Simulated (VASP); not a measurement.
All values below come from PBE GGA, VASP's PBE PAW potentials (set 64) (plane waves; VASP 6.6.1).

The input files of a VASP run:

**INCAR**
```
IDIPOL  =  3
NELM  =  100
IBRION  =  2
LCHARG  =  .FALSE.
PREC  =  Normal
ISIF  =  2   # forces and stress, cell fixed
SYSTEM  =  Cu(110) slab
DIPOL  =  0.5 0.5 0.5
LREAL  =  .FALSE.   # projection in real space or not
LMAXMIX  =  4   # l cut-off of mixed one-centre charges
ISMEAR  =  1   # Methfessel-Paxton
EDIFFG  =  -0.03   # ionic stop
SIGMA  =  0.1   # width (eV)
NELMIN  =  4
ALGO  =  Normal
LWAVE  =  .TRUE.
GGA  =  PE
LDIPOL  =  .TRUE.
ENCUT  =  400   # plane-wave cut-off (eV)
NSW  =  50   # most ionic steps
LASPH  =  .TRUE.   # aspherical one-centre terms
EDIFF  =  1E-5
```

### KPOINTS
```
Regular mesh
0
G
11 8 1
0 0 0
```

**POSCAR**
```
Cu(110) slab
1
    2.5678602358     0.0000000000     0.0000000000
    0.0000000000     3.6315034547    -0.0000000000
   -0.0000000000    -0.0000000000    30.4965139673
Cu
12
Direct
  0.0000000000   0.0000000000   0.2684450000
  0.5000000000   0.5000000000   0.3105460000
  0.0000000000   0.0000000000   0.3526470000
  0.5000000000   0.5000000000   0.3947480000
  0.0000000000   0.0000000000   0.4368490000
  0.5000000000   0.5000000000   0.4789500000
  0.0000000000   0.0000000000   0.5210500000
  0.5000000000   0.5000000000   0.5631510000
  0.0000000000   0.0000000000   0.6052520000
  0.5000000000   0.5000000000   0.6473530000
  0.0000000000   0.0000000000   0.6894540000
  0.5000000000   0.5000000000   0.7315550000
```

POTCAR, in this order: Cu (PBE.64 set). Program: vasp_std.

The run wrote:

### OSZICAR
```
       N       E                     dE             d eps       ncg     rms          rms(c)
DAV:   1     0.119021977386E+04    0.11902E+04   -0.49509E+04  4740   0.201E+03
DAV:   2     0.111657499139E+03   -0.10786E+04   -0.10483E+04  4740   0.447E+02
DAV:   3    -0.455813967703E+02   -0.15724E+03   -0.14512E+03  4908   0.218E+02
DAV:   4    -0.527554148374E+02   -0.71740E+01   -0.70616E+01  5220   0.649E+01
DAV:   5    -0.529314867052E+02   -0.17607E+00   -0.17581E+00  5395   0.856E+00    0.255E+01
DAV:   6    -0.471060948532E+02    0.58254E+01   -0.11646E+02  5192   0.128E+02    0.134E+01
DAV:   7    -0.429818795157E+02    0.41242E+01   -0.21811E+01  5520   0.728E+01    0.351E+00
DAV:   8    -0.429759397155E+02    0.59398E-02   -0.40513E+00  5992   0.486E+01    0.156E+00
DAV:   9    -0.429929085828E+02   -0.16969E-01   -0.11888E+00  6105   0.217E+01    0.205E+00
DAV:  10    -0.429729843298E+02    0.19924E-01   -0.45078E-01  5490   0.188E+01    0.152E+00
DAV:  11    -0.429294873963E+02    0.43497E-01   -0.15433E-01  6457   0.908E+00    0.327E-01
DAV:  12    -0.429330292124E+02   -0.35418E-02   -0.61113E-02  6042   0.326E+00    0.230E-01
DAV:  13    -0.429327604096E+02    0.26880E-03   -0.99236E-03  5245   0.189E+00    0.107E-01
DAV:  14    -0.429322302396E+02    0.53017E-03   -0.25052E-03  5418   0.779E-01    0.541E-02
DAV:  15    -0.429321987824E+02    0.31457E-04   -0.81616E-04  5465   0.537E-01    0.402E-02
DAV:  16    -0.429321999367E+02   -0.11543E-05   -0.26126E-04  5367   0.334E-01    0.321E-02
DAV:  17    -0.429322458718E+02   -0.45935E-04   -0.27376E-04  5609   0.259E-01    0.329E-02
DAV:  18    -0.429323634022E+02   -0.11753E-03   -0.13743E-04  5009   0.171E-01    0.229E-02
DAV:  19    -0.429323894012E+02   -0.25999E-04   -0.38704E-05  4438   0.117E-01    0.774E-03
DAV:  20    -0.429324300400E+02   -0.40639E-04   -0.32495E-05  3930   0.847E-02    0.107E-02
DAV:  21    -0.429324897661E+02   -0.59726E-04   -0.12309E-05  3048   0.742E-02    0.510E-03
DAV:  22    -0.429325050863E+02   -0.15320E-04   -0.85723E-06  2976   0.366E-02    0.407E-03
DAV:  23    -0.429325193186E+02   -0.14232E-04   -0.51512E-06  2999   0.296E-02    0.202E-03
DAV:  24    -0.429325237996E+02   -0.44810E-05   -0.12157E-06  3020   0.172E-02
   1 F= -.42932524E+02 E0= -.42933727E+02  d E =-.429325E+02
       N       E                     dE             d eps       ncg     rms          rms(c)
DAV:   1    -0.429441643204E+02   -0.11645E-01   -0.79457E+00  4967   0.103E+01    0.263E-01
DAV:   2    -0.429584459929E+02   -0.14282E-01   -0.15665E-01  7229   0.375E+00    0.316E-01
DAV:   3    -0.429573724137E+02    0.10736E-02   -0.95228E-03  5271   0.285E+00    0.159E-01
DAV:   4    -0.429572398533E+02    0.13256E-03   -0.20923E-03  6575   0.882E-01    0.139E-01
DAV:   5    -0.429571470112E+02    0.92842E-04   -0.71541E-04  5359   0.699E-01    0.113E-01
DAV:   6    -0.429569568822E+02    0.19013E-03   -0.79588E-04  7460   0.735E-01    0.524E-02
DAV:   7    -0.429569502818E+02    0.66004E-05   -0.40460E-04  8451   0.397E-01    0.165E-02
DAV:   8    -0.429569559260E+02   -0.56441E-05   -0.94790E-05  5102   0.143E-01
   2 F= -.42956956E+02 E0= -.42958113E+02  d E =-.244321E-01
       N       E                     dE             d eps       ncg     rms          rms(c)
DAV:   1    -0.429329845975E+02    0.23966E-01   -0.25917E+01  4961   0.190E+01    0.498E-01
DAV:   2    -0.429839659153E+02   -0.50981E-01   -0.55821E-01  7193   0.694E+00    0.574E-01
DAV:   3    -0.429800035332E+02    0.39624E-02   -0.29075E-02  5354   0.537E+00    0.291E-01
DAV:   4    -0.429795069823E+02    0.49655E-03   -0.72455E-03  6832   0.168E+00    0.253E-01
DAV:   5    -0.429791906981E+02    0.31628E-03   -0.24230E-03  5496   0.126E+00    0.206E-01
DAV:   6    -0.429785187851E+02    0.67191E-03   -0.27823E-03  7880   0.127E+00    0.954E-02
DAV:   7    -0.429784452561E+02    0.73529E-04   -0.11693E-03  8547   0.723E-01    0.298E-02
DAV:   8    -0.429784605839E+02   -0.15328E-04   -0.31007E-04  5309   0.264E-01    0.298E-02
DAV:   9    -0.429784561444E+02    0.44396E-05   -0.57344E-05  4818   0.145E-01
   3 F= -.42978456E+02 E0= -.42979368E+02  d E =-.459323E-01
       N       E                     dE             d eps       ncg     rms          rms(c)
DAV:   1    -0.429772820902E+02    0.11785E-02   -0.13041E+00  4945   0.417E+00    0.961E-02
DAV:   2    -0.429794130750E+02   -0.21310E-02   -0.22856E-02  7306   0.147E+00    0.119E-01
DAV:   3    -0.429792821309E+02    0.13094E-03   -0.15086E-03  5305   0.109E+00    0.615E-02
DAV:   4    -0.429792647461E+02    0.17385E-04   -0.31227E-04  6274   0.341E-01    0.544E-02
DAV:   5    -0.429792575024E+02    0.72436E-05   -0.14489E-04  5223   0.370E-01    0.449E-02
DAV:   6    -0.429792327291E+02    0.24773E-04   -0.15906E-04  7594   0.304E-01    0.131E-02
DAV:   7    -0.429792373052E+02   -0.45761E-05   -0.34145E-05  3780   0.108E-01
   4 F= -.42979237E+02 E0= -.42980080E+02  d E =-.467135E-01
       N       E                     dE             d eps       ncg     rms          rms(c)
DAV:   1    -0.429793936643E+02   -0.16094E-03   -0.66387E-01  4925   0.310E+00    0.505E-02
DAV:   2    -0.429805442747E+02   -0.11506E-02   -0.11852E-02  7177   0.767E-01    0.538E-02
DAV:   3    -0.429805198822E+02    0.24392E-04   -0.15494E-04  5914   0.253E-01    0.429E-02
DAV:   4    -0.429805104276E+02    0.94547E-05   -0.61989E-05  4685   0.252E-01
   5 F= -.42980510E+02 E0= -.42981341E+02  d E =-.127312E-02
       N       E                     dE             d eps       ncg     rms          rms(c)
DAV:   1    -0.429804535959E+02    0.66286E-04   -0.26476E-01  4939   0.201E+00    0.369E-02
DAV:   2    -0.429809237241E+02   -0.47013E-03   -0.49842E-03  7971   0.101E+00    0.557E-02
DAV:   3    -0.429808806395E+02    0.43085E-04   -0.93377E-04  5510   0.808E-01    0.367E-02
DAV:   4    -0.429808900456E+02   -0.94060E-05   -0.24845E-04  5146   0.240E-01    0.287E-02
DAV:   5    -0.429808857380E+02    0.43076E-05   -0.41764E-05  4481   0.110E-01
   6 F= -.42980886E+02 E0= -.42981707E+02  d E =-.164843E-02
```

### OUTCAR
```
------------------------ aborting loop because EDIFF is reached ----------------------------------------
  FORCE on cell =-STRESS in cart. coord.  units (eV):
  Direction    XX          YY          ZZ          XY          YZ          ZX
  --------------------------------------------------------------------------------------
  Total       -2.5945066     -2.1339168     -0.5357516      0.0000000      0.0000000      0.0000000
  in kB      -14.6169688    -12.0220915     -3.0183250      0.0000000      0.0000000      0.0000000
  external PRESSURE =      -9.8857951 kB  Pullay stress =       0.0000000 kB
  volume of cell :      284.39
      direct lattice vectors                 reciprocal lattice vectors
     2.567860236  0.000000000  0.000000000     0.389429294  0.000000000  0.000000000
     0.000000000  3.631503455  0.000000000     0.000000000  0.275368043  0.000000000
     0.000000000  0.000000000 30.496513967     0.000000000  0.000000000  0.032790633
 POSITION                                       TOTAL-FORCE (eV/Angst)
 -----------------------------------------------------------------------------------
      0.00000      0.00000      8.24882         0.000000      0.000000      0.002572
      1.28393      1.81575      9.41147         0.000000      0.000000      0.007672
      0.00000      0.00000     10.74920         0.000000      0.000000     -0.005939
      1.28393      1.81575     12.02311         0.000000      0.000000     -0.027805
      0.00000      0.00000     13.32381         0.000000      0.000000     -0.016385
      1.28393      1.81575     14.59789         0.000000      0.000000     -0.009525
      0.00000      0.00000     15.89863         0.000000      0.000000      0.009525
      1.28393      1.81575     17.17270         0.000000      0.000000      0.016385
      0.00000      0.00000     18.47340         0.000000      0.000000      0.027805
      1.28393      1.81575     19.74731         0.000000      0.000000      0.005939
      0.00000      0.00000     21.08504         0.000000      0.000000     -0.007672
      1.28393      1.81575     22.24769         0.000000      0.000000     -0.002572
 -----------------------------------------------------------------------------------
    total drift:                                0.000000      0.000000      0.000000
  FREE ENERGIE OF THE ION-ELECTRON SYSTEM (eV)
  ---------------------------------------------------
  free  energy   TOTEN  =       -42.9808857380 eV

  energy  without entropy=      -42.9833497120  energy(sigma->0) =      -42.98170706

 reached required accuracy - stopping structural energy minimisation
```
(Selected blocks of OUTCAR.)

File CONTCAR:
```
Cu(110) slab
   1.00000000000000
     2.5678602358000000    0.0000000000000000    0.0000000000000000
     0.0000000000000000    3.6315034546999998    0.0000000000000000
     0.0000000000000000    0.0000000000000000   30.4965139673000003
  Cu
    12
Direct
     0.0000000000000000    0.0000000000000000    0.2704840626727684
     0.5000000000000000    0.5000000000000000    0.3086080794717886
     0.0000000000000000    0.0000000000000000    0.3524731499290530
     0.5000000000000000    0.5000000000000000    0.3942453928735314
     0.0000000000000000    0.0000000000000000    0.4368963113653490
     0.5000000000000000    0.5000000000000000    0.4786739092528480
     0.0000000000000000    0.0000000000000000    0.5213260907471520
     0.5000000000000000    0.5000000000000000    0.5631036886346511
     0.0000000000000000    0.0000000000000000    0.6057546071264686
     0.5000000000000000    0.5000000000000000    0.6475268500709470
     0.0000000000000000    0.0000000000000000    0.6913919205282115
     0.5000000000000000    0.5000000000000000    0.7295159373272319
```

The cell is a thin slab with vacuum, built from Cu (fcc): (110) face.
